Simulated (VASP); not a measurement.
Computed with PBEsol GGA, VASP's PBE PAW potentials (set 64) (plane waves; VASP).

VASP ran on this input.

INCAR:
```
# general
SYSTEM  = ZnCu2SnS4
PREC    = Accurate
ENCUT   = 300
LREAL   = .False.
LASPH   = .True.

# electronic loop
EDIFF   = 1E-6
NELM    = 100
ALGO    = Normal
LMAXMIX = 4

# smearing
ISMEAR  = 1
SIGMA   = 0.136

# functional
GGA     = PS

# spin
ISPIN   = 2

# ions
ISIF    = 2

# output
LWAVE   = .False.
LCHARG  = .False.
LORBIT  = 11
```

### POSCAR
```
ZnCu2SnS4
11.0183060
 -0.2499574799   0.2499574799   0.5000000000
  0.2499574799  -0.2499574799   0.5000000000
  0.2499574799   0.2499574799  -0.5000000000
Zn Cu Sn S
1 2 1 4
Cart
  0.0000000000   0.2499574799   0.2500000000
  0.0000000000   0.0000000000   0.0000000000
  0.2499574799   0.0000000000   0.2500000000
  0.0000000000   0.0000000000   0.5000000000
  0.1211043990   0.1176449875   0.1289900000
  0.1176449875   0.3788105607  -0.1289900000
  0.1288530809   0.1323124924   0.6289900000
  0.1323124924  -0.1288530809   0.3710100000
```

KPOINTS:
```
Automatic mesh
0
Gamma
5 5 5
0.5 0.5 0.5
```

POTCAR, in this order: Zn Cu Sn_d S (PBE.64 set). Program: vasp_std. The INCAR's line for the spin-polarised start is left out here.

Output

**OSZICAR**
```
       N       E                     dE             d eps       ncg     rms          rms(c)
DAV:   1     0.586792717152E+03    0.58679E+03   -0.23358E+04  3620   0.143E+03
DAV:   2     0.568338102718E+02   -0.52996E+03   -0.51654E+03  3634   0.403E+02
DAV:   3    -0.318382797193E+02   -0.88672E+02   -0.86933E+02  4773   0.173E+02
DAV:   4    -0.377180761303E+02   -0.58798E+01   -0.58137E+01  4765   0.464E+01
DAV:   5    -0.379900176235E+02   -0.27194E+00   -0.27143E+00  5368   0.103E+01    0.195E+01
DAV:   6    -0.393081664578E+02   -0.13181E+01   -0.67234E+01  5529   0.116E+02    0.140E+01
DAV:   7    -0.354631506865E+02    0.38450E+01   -0.14504E+01  4608   0.972E+01    0.781E+00
DAV:   8    -0.358077816953E+02   -0.34463E+00   -0.86749E+00  5744   0.383E+01    0.480E+00
DAV:   9    -0.356499621152E+02    0.15782E+00   -0.28457E+00  4983   0.264E+01    0.158E+00
DAV:  10    -0.356171008571E+02    0.32861E-01   -0.23956E-01  5221   0.933E+00    0.384E-01
DAV:  11    -0.356200212279E+02   -0.29204E-02   -0.37912E-02  5752   0.214E+00    0.352E-01
DAV:  12    -0.356203248033E+02   -0.30358E-03   -0.39398E-03  5576   0.148E+00    0.227E-01
DAV:  13    -0.356203950489E+02   -0.70246E-04   -0.96219E-04  5704   0.782E-01    0.115E-01
DAV:  14    -0.356203677966E+02    0.27252E-04   -0.33091E-04  5656   0.298E-01    0.490E-02
DAV:  15    -0.356203755805E+02   -0.77839E-05   -0.12182E-04  5536   0.147E-01    0.176E-02
DAV:  16    -0.356203761648E+02   -0.58428E-06   -0.19811E-05  5056   0.605E-02    0.931E-03
DAV:  17    -0.356203764371E+02   -0.27233E-06   -0.35385E-06  3248   0.341E-02
   1 F= -.35620376E+02 E0= -.35621074E+02  d E =0.209338E-02  mag=     0.0000
```

OUTCAR:
```
------------------------ aborting loop because EDIFF is reached ----------------------------------------
  FORCE on cell =-STRESS in cart. coord.  units (eV):
  Direction    XX          YY          ZZ          XY          YZ          ZX
  --------------------------------------------------------------------------------------
  Total       -5.6145714     -5.6145714     -5.6682131     -0.0000000      0.0000000      0.0000000
  in kB      -53.8171171    -53.8171171    -54.3312874     -0.0000001      0.0000000      0.0000000
  external PRESSURE =     -53.9885072 kB  Pullay stress =       0.0000000 kB
  volume of cell :      167.15
      direct lattice vectors                 reciprocal lattice vectors
    -2.754108000  2.754108000  5.509153000     0.000000000  0.181546984  0.090758053
     2.754108000 -2.754108000  5.509153000     0.181546984  0.000000000  0.090758053
     2.754108000  2.754108000 -5.509153000     0.181546984  0.181546984  0.000000000
 POSITION                                       TOTAL-FORCE (eV/Angst)
 -----------------------------------------------------------------------------------
      0.00000      2.75411      2.75458         0.000000     -0.000000     -0.000000
      0.00000      0.00000      0.00000         0.000000     -0.000000     -0.000000
      2.75411      0.00000      2.75458         0.000000     -0.000000     -0.000000
      0.00000      0.00000      5.50915         0.000000     -0.000000     -0.000000
      1.33437      1.29625      1.42125        -0.005557     -0.067211      0.027317
      1.29625      4.17385     -1.42125        -0.067211      0.005557     -0.027317
      1.41974      1.45786      6.93040         0.005557      0.067211      0.027317
      1.45786     -1.41974      4.08790         0.067211     -0.005557     -0.027317
 -----------------------------------------------------------------------------------
    total drift:                               -0.000010     -0.000010     -0.000017
  FREE ENERGIE OF THE ION-ELECTRON SYSTEM (eV)
  ---------------------------------------------------
  free  energy   TOTEN  =       -35.6203764371 eV

  energy  without entropy=      -35.6224698218  energy(sigma->0) =      -35.62107423

 total charge

# of ion       s       p       d       tot
------------------------------------------
    1        0.523   0.436   9.782  10.741
    2        0.359   0.341   9.255   9.955
    3        0.359   0.344   9.256   9.958
    4        1.122   1.035  10.074  12.231
    5        1.326   2.337   0.000   3.663
    6        1.326   2.337   0.000   3.663
    7        1.326   2.337   0.000   3.663
    8        1.326   2.337   0.000   3.663
--------------------------------------------------
tot          7.666  11.505  38.367  57.538

 magnetization (x)

# of ion       s       p       d       tot
------------------------------------------
    1       -0.000  -0.000  -0.000  -0.000
    2        0.000  -0.000   0.000   0.000
    3       -0.000   0.000  -0.000  -0.000
    4       -0.000   0.000  -0.000  -0.000
    5        0.000  -0.000   0.000   0.000
    6        0.000  -0.000   0.000   0.000
    7        0.000  -0.000   0.000   0.000
    8        0.000  -0.000   0.000   0.000
--------------------------------------------------
tot         -0.000  -0.000  -0.000  -0.000
```
(Selected blocks of OUTCAR.)

At this cut-off the stress carries a Pulay error, which pulls relaxed volumes low. The run starts from opposed moments of 1 and -1 μB on the two Cu atoms and ends non-magnetic.

The structure comes from a computed database's ZnCu2SnS4 entry (space group I-4). The cell was scaled from that entry's and not relaxed at this level, so the pressure isn't that of an equilibrium cell. The run is one of a series of settings (here ISPIN = 2 with opposed starting moments, against a base run without spin polarisation), some of them coarse on purpose.
